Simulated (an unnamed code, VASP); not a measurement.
## Cross-check of Te2W between VASP and the unnamed code

One calculation is typed for both programs; each brings its own data sets. How far apart do they land? The cell is taken from a series of runs on this material, whose earlier steps may have relaxed, scaled, displaced or heated it; both programs get it as it stands.

Calculated with the unnamed code; plane waves, with VASP 6.6.1 beside it; PBEsol.

### 1. The structure

The cell holds 3 atoms: 1 W and 2 Te. Cell: a = 3.565 Å, b = 3.565 Å, c = 31.000 Å, α = 90.0°, β = 90.0°, γ = 120.0°. Vacuum lies along c.

Structure file:

```cif
data_structure
_symmetry_space_group_name_H-M 'P 1'
_symmetry_Int_Tables_number 1
_cell_length_a 3.5652
_cell_length_b 3.5652
_cell_length_c 31.0000
_cell_angle_alpha 90.000
_cell_angle_beta 90.000
_cell_angle_gamma 120.000
_cell_volume 341.23
loop_
_atom_site_label
_atom_site_type_symbol
_atom_site_fract_x
_atom_site_fract_y
_atom_site_fract_z
_atom_site_occupancy
W1 W 0.33333 0.66667 0.32258 1
Te2 Te 0.66667 0.33333 0.38009 1
Te3 Te 0.66667 0.33333 0.26507 1
```

### 2. VASP: zone-centre phonons, PBEsol, pair 1

Second derivatives magnify differences that forces hide, and they need a tight electronic threshold.

Lines of VASP's logs that name or quote its potential files are left out.

INCAR

```
SYSTEM = Te2W
PREC = Accurate
ENCUT = 600
EDIFF = 1E-08
NELM = 120
ISMEAR = 0
SIGMA = 0.01
LREAL = .FALSE.
ALGO = Normal
GGA = PS
NBANDS = 15
LASPH = .TRUE.
LORBIT = 11
LWAVE = .FALSE.
LCHARG = .FALSE.
ISIF = 2
IBRION = 8
GGA_COMPAT = .FALSE.
EFERMI = MIDGAP
NELMDL = -8
KPAR = 2
```

POSCAR

```
Te2W
1.0
    3.5651668250      0.0000000000      0.0000000000
   -1.7825834125      3.0875250392      0.0000000000
    0.0000000000      0.0000000000     31.0000000000
W Te
1 2
Direct
    0.3333333333      0.6666666667      0.3225806452
    0.6666666666      0.3333333334      0.3800930912
    0.6666666666      0.3333333334      0.2650681992
```

KPOINTS

```
Automatic mesh
0
Gamma
9 9 1
0 0 0
```

The projector-augmented-wave data sets are W and Te (PBE family, release 64).

On the command line:

```
$ mpirun -np 2 vasp_std
```

Numbers of over 12 decimals in the logs are rounded to 6 here.

What it wrote:

```text
[banner, memory and clock lines left out]
running    2 mpi-ranks, on    1 nodes
 distrk:  each k-point on    1 cores,    2 groups
 distr:  one band on    1 cores,    1 groups

 POSCAR found type information on POSCAR W Te
 POSCAR found :  2 types and       3 ions
|                                                                             |
|               ----> ADVICE to this user running VASP <----                  |
|                                                                             |
|     You enforced a specific xc type in the INCAR file but a different       |
|     [... a line on the potential file left out ...]
|     I HOPE YOU KNOW WHAT YOU ARE DOING!                                     |
|                                                                             |

 LDA part: xc-table for (Slater+PW92), standard interpolation
 POSCAR, INCAR and KPOINTS ok, starting setup
 FFT: planning ... GRIDC
 FFT: planning ... GRID_SOFT
 FFT: planning ... GRID
 WAVECAR not read
 entering main loop
       N       E                     dE             d eps       ncg     rms          rms(c)
DAV:   1     0.123714440425E+03    0.12371E+03   -0.57326E+03   360   0.922E+02
DAV:   2    -0.689195131659E+01   -0.13061E+03   -0.12276E+03   629   0.143E+02
DAV:   3    -0.214209204066E+02   -0.14529E+02   -0.14324E+02   514   0.579E+01
DAV:   4    -0.218433764638E+02   -0.42246E+00   -0.42058E+00   496   0.130E+01
DAV:   5    -0.218576176700E+02   -0.14241E-01   -0.14238E-01   560   0.228E+00
DAV:   6    -0.218577259665E+02   -0.10830E-03   -0.10830E-03   496   0.194E-01
DAV:   7    -0.218577332551E+02   -0.72886E-05   -0.72885E-05   589   0.390E-02
DAV:   8    -0.218577333252E+02   -0.70185E-07   -0.70181E-07   534   0.333E-03    0.195E+01
DAV:   9    -0.212870395813E+02    0.57069E+00   -0.17303E+00   532   0.814E+00    0.897E+00
DAV:  10    -0.211876770299E+02    0.99363E-01   -0.12247E+00   451   0.739E+00    0.430E+00
DAV:  11    -0.210656221189E+02    0.12205E+00   -0.22032E-01   451   0.356E+00    0.907E-01
DAV:  12    -0.210634895568E+02    0.21326E-02   -0.58985E-02   472   0.141E+00    0.327E-01
DAV:  13    -0.210621844589E+02    0.13051E-02   -0.38048E-03   479   0.439E-01    0.248E-01
DAV:  14    -0.210619548230E+02    0.22964E-03   -0.74953E-04   486   0.157E-01    0.149E-01
[...]
DAV:  23    -0.210625890271E+02   -0.49445E-05   -0.11343E-07   402   0.114E-03    0.729E-04
DAV:  24    -0.210625914572E+02   -0.24301E-05   -0.32009E-08   427   0.783E-04    0.788E-04
DAV:  25    -0.210625928524E+02   -0.13952E-05   -0.32307E-08   383   0.590E-04    0.104E-03
DAV:  26    -0.210625939210E+02   -0.10686E-05   -0.12919E-08   389   0.375E-04    0.398E-04
DAV:  27    -0.210625942784E+02   -0.35742E-06   -0.13904E-09   383   0.279E-04    0.195E-04
DAV:  28    -0.210625945206E+02   -0.24215E-06   -0.35198E-09   314   0.335E-04    0.299E-04
DAV:  29    -0.210625945674E+02   -0.46866E-07    0.56637E-10   334   0.213E-04    0.241E-04
DAV:  30    -0.210625945715E+02   -0.40877E-08    0.10407E-09   355   0.392E-05
   1 F= -.21062595E+02 E0= -.21062595E+02  d E =0.000000E+00
 Linear response reoptimize wavefunctions to high precision
DAV:   1    -0.210625945900E+02   -0.18505E-07    0.98756E-10   278   0.525E-05
DAV:   2    -0.210625945901E+02   -0.49113E-10    0.10647E-09   355   0.226E-05
DAV:   3    -0.210625945900E+02    0.11914E-09    0.10921E-09   334   0.688E-06
 Linear response DOF=           4
 Linear response progress:
  Degree of freedom:   1/  4
       N       E                     dE             d eps       ncg     rms          rms(c)
RMM:   1    -0.118158529550E+00   -0.11816E+00   -0.93823E-02  2093   0.170E+00
RMM:   2    -0.115738172277E+00    0.24204E-02   -0.25154E-03  1874   0.272E-01    0.129E-01
RMM:   3    -0.115407449320E+00    0.33072E-03   -0.19419E-04  1921   0.755E-02    0.761E-02
RMM:   4    -0.115342285997E+00    0.65163E-04   -0.22670E-04  1879   0.871E-02    0.995E-03
RMM:   5    -0.115369802051E+00   -0.27516E-04   -0.33899E-06  2106   0.118E-02    0.333E-03
RMM:   6    -0.115375325445E+00   -0.55234E-05   -0.30704E-07  2094   0.320E-03    0.904E-04
RMM:   7    -0.115371593977E+00    0.37315E-05   -0.21322E-09  2175   0.932E-04    0.402E-04
RMM:   8    -0.115370279420E+00    0.13146E-05    0.83650E-08  2181   0.369E-04    0.119E-04
RMM:   9    -0.115370203839E+00    0.75581E-07   -0.40755E-09  2184   0.102E-04    0.535E-05
RMM:  10    -0.115370306973E+00   -0.10313E-06    0.18661E-10  2174   0.470E-05    0.165E-05
RMM:  11    -0.115370364751E+00   -0.57778E-07    0.85370E-09  2208   0.217E-05    0.384E-06
RMM:  12    -0.115370376474E+00   -0.11723E-07    0.28928E-09  2168   0.813E-06    0.107E-06
RMM:  13    -0.115370380674E+00   -0.42001E-08    0.20548E-09  2075   0.261E-06    0.503E-07
 first order change of Fermi-energy  -0.21975E-03
 force on displaced ion       1 direction 1 : -15.019  -0.002   0.000
 Linear response progress:
  Degree of freedom:   2/  4
       N       E                     dE             d eps       ncg     rms          rms(c)
RMM:   1    -0.157019157430E+00   -0.15702E+00   -0.13102E-01   682   0.185E+00
RMM:   2    -0.147128713297E+00    0.98904E-02   -0.49006E-03   559   0.399E-01    0.164E-01
RMM:   3    -0.146577162156E+00    0.55155E-03   -0.41864E-04   601   0.112E-01    0.954E-02
RMM:   4    -0.146550880127E+00    0.26282E-04   -0.18732E-04   579   0.826E-02    0.318E-02
RMM:   5    -0.146645629999E+00   -0.94750E-04   -0.14790E-05   597   0.291E-02    0.962E-03
RMM:   6    -0.146686319827E+00   -0.40690E-04   -0.35716E-07   615   0.722E-03    0.278E-03
RMM:   7    -0.146683572027E+00    0.27478E-05   -0.64028E-07   601   0.334E-03    0.107E-03
RMM:   8    -0.146679466685E+00    0.41053E-05    0.86253E-08   610   0.137E-03    0.297E-04
RMM:   9    -0.146680146483E+00   -0.67980E-06    0.29359E-08   635   0.326E-04    0.221E-04
RMM:  10    -0.146680684058E+00   -0.53758E-06   -0.45921E-08   628   0.508E-04    0.104E-04
RMM:  11    -0.146680792292E+00   -0.10823E-06    0.82857E-09   630   0.773E-05    0.638E-05
RMM:  12    -0.146680907259E+00   -0.11497E-06    0.21115E-08   651   0.215E-04    0.548E-05
RMM:  13    -0.146680899040E+00    0.82188E-08   -0.75572E-08   654   0.755E-05    0.201E-05
 first order change of Fermi-energy  -0.52604E-05
 force on displaced ion       1 direction 3 :  -0.000   0.000 -23.278
 Linear response progress:
  Degree of freedom:   3/  4
       N       E                     dE             d eps       ncg     rms          rms(c)
RMM:   1    -0.385150780332E-01   -0.38515E-01    0.26157E-02  2940   0.105E+00
RMM:   2    -0.380573189525E-01    0.45776E-03   -0.16182E-03  2044   0.275E-01    0.752E-02
RMM:   3    -0.380613297647E-01   -0.40108E-05   -0.90705E-05  2020   0.587E-02    0.453E-02
RMM:   4    -0.380612971124E-01    0.32652E-07   -0.15477E-05  2093   0.236E-02    0.139E-02
RMM:   5    -0.380587564068E-01    0.25407E-05   -0.16450E-06  2210   0.738E-03    0.299E-03
RMM:   6    -0.380459673280E-01    0.12789E-04   -0.30980E-07  2115   0.319E-03    0.685E-04
RMM:   7    -0.380454994072E-01    0.46792E-06    0.97467E-09  2266   0.570E-04    0.625E-04
RMM:   8    -0.380454831250E-01    0.16282E-07    0.51238E-08  2167   0.260E-04    0.553E-05
RMM:   9    -0.380453500128E-01    0.13311E-06    0.89017E-09  2290   0.719E-05    0.257E-05
RMM:  10    -0.380453127783E-01    0.37235E-07    0.15728E-09  2223   0.227E-05    0.150E-05
RMM:  11    -0.380452512662E-01    0.61512E-07   -0.60646E-09  2080   0.164E-05    0.156E-06
RMM:  12    -0.380452534626E-01   -0.21964E-08   -0.97669E-09  2300   0.466E-06    0.179E-06
 first order change of Fermi-energy   0.92731E-04
 force on displaced ion       2 direction 1 :  -7.181   0.001   0.000
 Linear response progress:
  Degree of freedom:   4/  4
       N       E                     dE             d eps       ncg     rms          rms(c)
RMM:   1    -0.857529372267E-01   -0.85753E-01    0.55965E-02   809   0.115E+00
RMM:   2    -0.848157919528E-01    0.93715E-03   -0.27412E-03   581   0.326E-01    0.200E-01
RMM:   3    -0.846275752346E-01    0.18822E-03   -0.60223E-04   599   0.138E-01    0.177E-01
RMM:   4    -0.845859820592E-01    0.41593E-04   -0.16528E-04   597   0.577E-02    0.929E-02
RMM:   5    -0.845790259225E-01    0.69561E-05   -0.66082E-05   592   0.480E-02    0.186E-02
RMM:   6    -0.845845620150E-01   -0.55361E-05   -0.41764E-06   628   0.118E-02    0.873E-03
RMM:   7    -0.845902578608E-01   -0.56958E-05   -0.18795E-06   600   0.724E-03    0.387E-03
RMM:   8    -0.845922556514E-01   -0.19978E-05   -0.11200E-07   610   0.179E-03    0.172E-03
RMM:   9    -0.845945973446E-01   -0.23417E-05   -0.65527E-08   612   0.122E-03    0.644E-04
RMM:  10    -0.845984097661E-01   -0.38124E-05   -0.21770E-08   613   0.682E-04    0.214E-04
RMM:  11    -0.846003398935E-01   -0.19301E-05    0.66517E-08   639   0.371E-04    0.119E-04
RMM:  12    -0.846030525095E-01   -0.27126E-05    0.21196E-07   657   0.518E-04    0.156E-04
RMM:  13    -0.846031435470E-01   -0.91038E-07    0.22368E-07   686   0.243E-04    0.460E-05
RMM:  14    -0.846035049749E-01   -0.36143E-06    0.83403E-08   669   0.154E-04    0.356E-05
RMM:  15    -0.846034743616E-01    0.30613E-07   -0.19191E-07   688   0.140E-04    0.407E-05
RMM:  16    -0.846035231913E-01   -0.48830E-07   -0.16384E-07   674   0.458E-05    0.227E-05
RMM:  17    -0.846035629840E-01   -0.39793E-07   -0.26709E-08   678   0.407E-05    0.527E-06
RMM:  18    -0.846035850336E-01   -0.22050E-07   -0.31732E-08   670   0.211E-05    0.868E-06
RMM:  19    -0.846035857435E-01   -0.70984E-09   -0.36062E-08   588   0.686E-06    0.443E-06
 first order change of Fermi-energy   0.14104E+01
 force on displaced ion       2 direction 3 :   0.000   0.000 -13.389
 Linear response finished
```

OUTCAR, selected parts (step 2):

```text
ion  position               nearest neighbor table
   1  0.333  0.667  0.323-   3 2.72   2 2.72   3 2.72   2 2.72   3 2.72   2 2.72
   2  0.667  0.333  0.380-   1 2.72   1 2.72   1 2.72   3 3.57
   3  0.667  0.333  0.265-   1 2.72   1 2.72   1 2.72   2 3.57

  LATTYP: Found a hexagonal cell.
 ALAT       =     3.5651668250
 C/A-ratio  =     8.6952452779

 Subroutine GETGRP returns: Found 12 space group operations
 (whereof  6 operations were pure point group operations)

The static configuration has the point symmetry C_3v.
 The point group associated with its full space group is D_3h.

 Found     12 irreducible k-points:

   k-points           NKPTS =     12   k-points in BZ     NKDIM =     12   number of bands    NBANDS=     15

   dimension x,y,z NGX =    28 NGY =   28 NGZ =  250
   dimension x,y,z NGXF=    56 NGYF=   56 NGZF=  500

   ENCUT  =  600.0 eV  44.10 Ry    6.64 a.u.   7.12  7.12 61.91*2*pi/ulx,y,z

   NELECT =      18.0000    total number of electrons

 k-points in reciprocal lattice and weights: Automatic mesh
   0.00000000  0.00000000  0.00000000       0.012
   0.11111111  0.00000000  0.00000000       0.074
   0.22222222 -0.00000000  0.00000000       0.074
   0.33333333 -0.00000000  0.00000000       0.074
   0.44444444 -0.00000000  0.00000000       0.074
   0.11111111  0.11111111  0.00000000       0.074
   0.22222222  0.11111111  0.00000000       0.148
   0.33333333  0.11111111  0.00000000       0.148
   0.44444444  0.11111111  0.00000000       0.074
   0.22222222  0.22222222  0.00000000       0.074
   0.33333333  0.22222222  0.00000000       0.148
   0.33333333  0.33333333  0.00000000       0.025

 average (electrostatic) potential at core
       1 -47.4967       2 -96.1495       3 -96.1495

  Total       -1.5855145     -1.5855145     -0.1596316      0.0000000      0.0000000     -0.0000000
  in kB       -7.4443840     -7.4443840     -0.7495101      0.0000000      0.0000000     -0.0000000
  external PRESSURE =      -5.2127594 kB  Pullay stress =       0.0000000 kB

  energy-cutoff  :      600.00
  volume of cell :      341.23
      direct lattice vectors                 reciprocal lattice vectors
     3.565166825  0.000000000  0.000000000     0.280491783  0.161942007  0.000000000
    -1.782583412  3.087525039  0.000000000     0.000000000  0.323884013  0.000000000
     0.000000000  0.000000000 31.000000000     0.000000000  0.000000000  0.032258065

 POSITION                                       TOTAL-FORCE (eV/Angst)
 -----------------------------------------------------------------------------------
     -0.00000      2.05835     10.00000        -0.000000     -0.000000      0.000000
      1.78258      1.02918     11.78289         0.000000     -0.000000     -0.043003
      1.78258      1.02918      8.21711         0.000000      0.000000      0.043003
 -----------------------------------------------------------------------------------
    total drift:                                0.000000     -0.000000     -0.000005

 Eigenvectors and eigenvalues of the dynamical matrix
 ----------------------------------------------------

   1 f  =    7.296282 THz    45.843891 2PiTHz  243.377764 cm-1    30.174983 meV
             X         Y         Z           dx          dy          dz
     -0.000000  2.058350 10.000000     0.000000    0.000000   -0.762408
      1.782583  1.029175 11.782886    -0.000000   -0.000000    0.457566
      1.782583  1.029175  8.217114     0.000000   -0.000000    0.457566

   2 f  =    5.860629 THz    36.823418 2PiTHz  195.489540 cm-1    24.237603 meV
             X         Y         Z           dx          dy          dz
     -0.000000  2.058350 10.000000     0.000003    0.762415   -0.000000
      1.782583  1.029175 11.782886    -0.000002   -0.457561   -0.000000
      1.782583  1.029175  8.217114    -0.000002   -0.457561    0.000000

   3 f  =    5.860629 THz    36.823418 2PiTHz  195.489540 cm-1    24.237603 meV
             X         Y         Z           dx          dy          dz
     -0.000000  2.058350 10.000000     0.762415   -0.000003   -0.000000
      1.782583  1.029175 11.782886    -0.457561    0.000002   -0.000000
      1.782583  1.029175  8.217114    -0.457561    0.000002   -0.000000

   4 f  =    5.384893 THz    33.834282 2PiTHz  179.620702 cm-1    22.270119 meV
             X         Y         Z           dx          dy          dz
     -0.000000  2.058350 10.000000     0.000000    0.000000    0.000000
      1.782583  1.029175 11.782886    -0.000000   -0.000000    0.707107
      1.782583  1.029175  8.217114     0.000000   -0.000000   -0.707107

   5 f  =    3.622975 THz    22.763826 2PiTHz  120.849453 cm-1    14.983416 meV
             X         Y         Z           dx          dy          dz
     -0.000000  2.058350 10.000000    -0.000000    0.000000    0.000000
      1.782583  1.029175 11.782886     0.000010   -0.707107    0.000000
      1.782583  1.029175  8.217114    -0.000010    0.707107    0.000000

   6 f  =    3.622975 THz    22.763826 2PiTHz  120.849453 cm-1    14.983416 meV
             X         Y         Z           dx          dy          dz
     -0.000000  2.058350 10.000000     0.000000    0.000000   -0.000000
      1.782583  1.029175 11.782886     0.707107    0.000010   -0.000000
      1.782583  1.029175  8.217114    -0.707107   -0.000010   -0.000000

   7 f/i=    0.000081 THz     0.000510 2PiTHz    0.002705 cm-1     0.000335 meV
             X         Y         Z           dx          dy          dz
     -0.000000  2.058350 10.000000     0.000000    0.000000    0.647097
      1.782583  1.029175 11.782886     0.000000    0.000000    0.539104
      1.782583  1.029175  8.217114     0.000000    0.000000    0.539104

   8 f/i=    0.000126 THz     0.000791 2PiTHz    0.004198 cm-1     0.000521 meV
             X         Y         Z           dx          dy          dz
     -0.000000  2.058350 10.000000    -0.513917    0.393209    0.000000
      1.782583  1.029175 11.782886    -0.428159    0.327594    0.000000
      1.782583  1.029175  8.217114    -0.428159    0.327594    0.000000

   9 f/i=    0.000126 THz     0.000791 2PiTHz    0.004198 cm-1     0.000521 meV
             X         Y         Z           dx          dy          dz
     -0.000000  2.058350 10.000000    -0.393209   -0.513917    0.000000
      1.782583  1.029175 11.782886    -0.327594   -0.428159    0.000000
      1.782583  1.029175  8.217114    -0.327594   -0.428159    0.000000

 ELASTIC MODULI CONTR FROM IONIC RELAXATION (kBar)
 Direction    XX          YY          ZZ          XY          YZ          ZX
 --------------------------------------------------------------------------------
 XX         -83.2772    -53.2108   -175.9715     -0.0000     -0.0000     -0.0000
 YY         -53.2108    -83.2772   -175.9715      0.0000      0.0000     -0.0000
 ZZ        -175.9715   -175.9715   -453.7539     -0.0000      0.0000     -0.0000
 XY          -0.0000      0.0000     -0.0000    -15.0332      0.0000     -0.0000
 YZ          -0.0000      0.0000      0.0000      0.0000   -211.0092     -0.0000
 ZX          -0.0000     -0.0000     -0.0000     -0.0000     -0.0000   -168.7266
 --------------------------------------------------------------------------------
```

(Part 1 of 3 ends here.)

[Lines on the potential files, build, host, timing and source positions are cut from VASP's logs without a mark.]

[Logs are printed without paths, hosts, clocks, repeated set-up lines and the standing remarks that a program may print on its own settings, such as how far it seeks lower states.]

[Hosts, paths, dates, database ids (printed as entryN), source tags and the programs' standing remarks are cut or masked in the printed files.]

[VASP runs that did not converge can be left out without a line of their own.]
